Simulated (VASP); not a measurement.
# LuSi2Os2 (P1) in VASP: single point with PBE

Aim: the single point of LuSi2Os2 with PBE.

Program: VASP 6.6.1. These are calculated values, not measurements. Logs are shortened: lines on timing, memory, paths and dates and some standing lists are left out, and cuts for length are marked.

### 1 The cell of the first run

The typed cell holds 5 atoms: a = 4.167 Å, b = 4.153 Å, c = 5.679 Å, α = 68.46°, β = 68.22°, γ = 89.63°.

### 2 Single point, PBE

File POSCAR:

```
LuSi2Os2
1.0
    0.0135260000      4.1671010000     -0.0042660000
    4.1530790000      0.0135260000      0.0019630000
    2.0810210000      2.0952700000     -4.8512620000
Os Lu Si
2 1 2
Direct
    0.7690170000      0.2345830000      0.5253390000
    0.2455660000      0.7510260000      0.4910530000
    0.0350430000      0.9961520000      0.9950960000
    0.3871830000      0.3401710000      0.2398130000
    0.6414760000      0.6216700000      0.7630090000
```

File INCAR.step1:

```
SYSTEM = LuSi2Os2
PREC = Accurate ; ENCUT = 520
EDIFF = 1E-7 ; ISMEAR = -1
SIGMA = 0.1 ; LREAL = .FALSE.
LASPH = .TRUE. ; NELM = 100
ALGO = Normal ; ISIF = 2
LWAVE = .FALSE. ; LCHARG = .TRUE.
LMAXMIX = 4 ; GGA = PE
NBANDS = 32
```

File KPOINTS.step1:

```
Automatic mesh
0
G
  5 5 4
  0 0 0
```

File INCAR.step2:

```
SYSTEM = LuSi2Os2
PREC = Accurate ; ENCUT = 520
EDIFF = 1E-7 ; ISMEAR = -5
SIGMA = 0.1 ; LREAL = .FALSE.
LASPH = .TRUE. ; NELM = 100
ALGO = Normal ; ISIF = 2
LWAVE = .FALSE. ; LCHARG = .FALSE.
LMAXMIX = 4 ; GGA = PE
LORBIT = 11 ; NBANDS = 32
NEDOS = 2001 ; ICHARG = 11
```

File KPOINTS.step2:

```
Automatic mesh
0
G
  8 8 6
  0 0 0
```

Potentials or basis: VASP PAW PBE potentials, release 64 (Os, Lu, Si).

Started as:

```console
$ cat potpaw_PBE.64/Os/POTCAR potpaw_PBE.64/Lu/POTCAR potpaw_PBE.64/Si/POTCAR > POTCAR
$ cp INCAR.step1 INCAR
$ cp KPOINTS.step1 KPOINTS
$ mpirun -np 1 vasp_std > vasp.out
$ cp INCAR.step2 INCAR
$ cp KPOINTS.step2 KPOINTS
$ mpirun -np 1 vasp_std > vasp.out
```

OUTCAR:

```text
SYSTEM = LuSi2Os2
   PREC = Accurate
   ENCUT = 520
   EDIFF = 1E-7
   ISMEAR = -5
   LREAL = .FALSE.
   LASPH = .TRUE.
   NELM = 100
   ISIF = 2
   GGA = PE
   LORBIT = 11
   ICHARG = 11

 ion  position               nearest neighbor table
   1  0.769  0.235  0.525-   5 2.35   5 2.40   4 2.42   4 2.60   2 2.82   2 2.84   2 3.06   2 3.08
                             3 3.08   3 3.09   3 3.30   3 3.31
   2  0.246  0.751  0.491-   4 2.28   5 2.35   4 2.54   5 2.58   1 2.82   1 2.84   1 3.06   3 3.08
                             1 3.08   3 3.20   3 3.22   3 3.29
   3  0.035  0.996  0.995-   4 3.02   2 3.08   1 3.08   5 3.09   1 3.09   4 3.14   5 3.16   5 3.16
                             4 3.19   5 3.20   2 3.20   2 3.22   2 3.29   1 3.30   1 3.31   4 3.34
   4  0.387  0.340  0.240-   2 2.28   5 2.32   1 2.42   2 2.54   1 2.60   3 3.02   3 3.14   3 3.19
                             3 3.34
   5  0.641  0.622  0.763-   4 2.32   2 2.35   1 2.35   1 2.40   2 2.58   3 3.09   3 3.16   3 3.16
                             3 3.20

  LATTYP: Found a triclinic cell.
 ALAT       =     4.1531014900
 B/A-ratio  =     1.4119902320
 C/A-ratio  =     1.3665579781
 COS(alpha) =     0.0000571777
 COS(beta)  =     0.3690729057
 COS(gamma) =     0.7035996539

  Lattice vectors:

 A1 = (  -4.1530790000,  -0.0135260000,  -0.0019630000)
 A2 = (  -4.1395530000,   4.1535750000,  -0.0062290000)
 A3 = (  -2.0855840000,  -2.0853570000,  -4.8489590000)

Analysis of symmetry for initial positions (statically):
=====================================================================
 Subroutine PRICEL returns:
 Original cell was already a primitive cell.

 Routine SETGRP: Setting up the symmetry group for a
 triclinic supercell.

 Subroutine GETGRP returns: Found  1 space group operations
 (whereof  1 operations were pure point group operations)
 out of a pool of  2 trial point group operations.

The static configuration has the point symmetry C_1 .

Analysis of symmetry for dynamics (positions and initial velocities):
=====================================================================
 Subroutine PRICEL returns:
 Original cell was already a primitive cell.

 Routine SETGRP: Setting up the symmetry group for a
 triclinic supercell.

 Subroutine GETGRP returns: Found  1 space group operations
 (whereof  1 operations were pure point group operations)
 out of a pool of  2 trial point group operations.

The dynamic configuration has the point symmetry C_1 .
[... 117 lines left out ...]
   PSTRESS=    0.0 pullay stress
   NELECT =      49.0000    total number of electrons
   NUPDOWN=      -1.0000    fix difference up-down
   EMIN   =  10.00;   EMAX   =-10.00  energy-range for DOS
   EFERMI =   0.00;   METHOD = LEGACY
   ISMEAR =    -5;   SIGMA  =   0.10  broadening in eV -4-tet -1-fermi 0-gaus
   EFERMI_NEDOS =   21; number of points for ismear=-14 and -15
   IALGO  =     38    algorithm
   IMIX   =      4    mixing-type and parameters
     AMIX     =   0.40;   BMIX     =  1.00
     AMIX_MAG =   1.60;   BMIX_MAG =  1.00
  volume/ion in A,a.u.               =      16.79       113.29
  Fermi-wavevector in a.u.,A,eV,Ry     =   1.368222  2.585565 25.470540  1.872032
  Thomas-Fermi vector in A             =   2.494205
   LORBIT       =     11    0 simple, 1 ext, 2 COOP (PROOUT), +10 PAW based schemes
   GGA     = PE    functional components
   LHFCALC =     F    Hartree Fock is set to
   AEXX    =    0.0000 exact exchange contribution
   IVDW    =     0    specifies the selected vdW correction
   LEPSILON=     F    determine dielectric tensor
   LRPA    =     F    only Hartree local field effects (RPA)
 non-spin polarized calculation
 Fermi weights with tetrahedron method with Bloechl corrections
  energy-cutoff  :      520.00
  volume of cell :       83.94
 maximum number of plane-waves:      2281

 number of electron      48.9999999 magnetization

 Free energy of the ion-electron system (eV)
  ---------------------------------------------------
  ext. energy  EPLUGINS =         0.00000000
  ---------------------------------------------------
  free energy    TOTEN  =       -40.66434938 eV

  energy without entropy =      -40.66434938  energy(sigma->0) =      -40.66434938

 E-fermi :   6.7862     XC(G=0): -12.0409

 val. band max:        6.9436164735   @ k =   0.0000  -0.0000   0.5000
 cond. band min:       6.6556240412   @ k =  -0.2500   0.2500   0.0000
 fundamental gap:     -0.2879924322
 Fermi energy:         6.7861947061

 k-point     1 :       0.0000    0.0000    0.0000
  band No.  band energies     occupation
      1     -49.2451      2.00000
      2     -19.9716      2.00000
      3     -19.9244      2.00000
      4     -19.8195      2.00000
      5      -4.4855      2.00000
      6      -0.7947      2.00000
[... 829 lines left out ...]
     31      11.3064      0.00000
     32      12.3613      0.00000

 [... further k-points ...]

------------------------ aborting loop because EDIFF is reached ----------------------------------------

  FORCE on cell =-STRESS in cart. coord.  units (eV):
  Direction    XX          YY          ZZ          XY          YZ          ZX
  --------------------------------------------------------------------------------------
  -------------------------------------------------------------------------------------
  Total        0.5950204     -3.1728606     -0.4072125     -0.3480395      1.8046399      1.8108083
  in kB       11.3577350    -60.5634862     -7.7728614     -6.6433698     34.4469223     34.5646653
  external PRESSURE =     -18.9928709 kB  Pullay stress =       0.0000000 kB

 VOLUME and BASIS-vectors are now :
 -----------------------------------------------------------------------------
  energy-cutoff  :      520.00
  volume of cell :       83.94
      direct lattice vectors                 reciprocal lattice vectors
     0.013526000  4.167101000 -0.004266000    -0.000830761  0.240083470  0.103336175
     4.153079000  0.013526000  0.001963000     0.240738739 -0.000675994  0.102976500
     2.081021000  2.095270000 -4.851262000     0.000098142 -0.000211393 -0.206181132

 POSITION                                       TOTAL-FORCE (eV/Angst)
 -----------------------------------------------------------------------------------
      2.07788      4.30847     -2.55138         0.260308     -1.514093      1.329202
      4.14428      2.06235     -2.38180        -1.712057      1.995857     -0.755591
      6.20839      2.24450     -4.82567        -0.171491     -0.323618     -0.177722
      1.91705      2.12050     -1.16438         1.978741      0.807753     -1.213242
      4.17836      4.28021     -3.70307        -0.355500     -0.965898      0.817353
 -----------------------------------------------------------------------------------
    total drift:                               -0.000035      0.000188      0.001692

  FREE ENERGIE OF THE ION-ELECTRON SYSTEM (eV)
  ---------------------------------------------------
  free  energy   TOTEN  =       -40.6643493776 eV

  energy  without entropy=      -40.6643493776  energy(sigma->0) =      -40.66434938

 total charge

# of ion       s       p       d       f       tot
--------------------------------------------------
    1        0.605   0.618   6.200   0.000   7.424
    2        0.610   0.623   6.212   0.000   7.445
    3        2.229   6.070   0.784  13.994  23.077
    4        0.741   0.945   0.000   0.000   1.686
    5        0.738   0.961   0.000   0.000   1.699
--------------------------------------------------
tot          4.923   9.217  13.197  13.994  41.331
```

It took 4.7 min on 1 thread of Intel Xeon Platinum 8488C (Sapphire Rapids), shared host; peak memory 0.62 GiB.

What came out:

* Valence electrons inside the program's atomic spheres: Os 7.42, 7.45; Lu 23.08; Si 1.69, 1.70

Levels at points of the mesh, in eV from the Fermi level:
```tsv
k point	band 22	band 23	band 24	band 25	band 26	band 27	band 28	band 29
(0.00, 0.00, 0.00)	-1.00	-0.36	-0.15	-0.12	0.64	2.08	2.72	2.97
(0.50, 0.00, 0.00)	-1.91	-1.33	-0.84	-0.41	0.96	2.51	3.09	3.75
(0.00, 0.50, 0.00)	-1.72	-1.40	-1.14	-0.15	0.62	2.57	3.32	3.88
(0.50, 0.50, 0.00)	-2.10	-1.14	-0.62	-0.34	-0.28	2.34	2.56	3.31
(0.00, 0.00, 0.50)	0.16	0.29	0.45	0.54	1.97	2.78	2.87	3.53
(0.50, 0.00, 0.50)	-1.75	-1.38	-0.84	-0.53	1.23	2.64	2.76	4.15
(0.00, 0.50, 0.50)	-1.74	-1.57	-1.14	-0.15	0.69	2.41	3.45	3.77
(0.50, 0.50, 0.50)	-2.04	-1.06	-0.72	-0.34	-0.16	2.22	2.67	3.37
```

Caveat: spin-orbit coupling is left out, which moves the levels of the heavy elements.
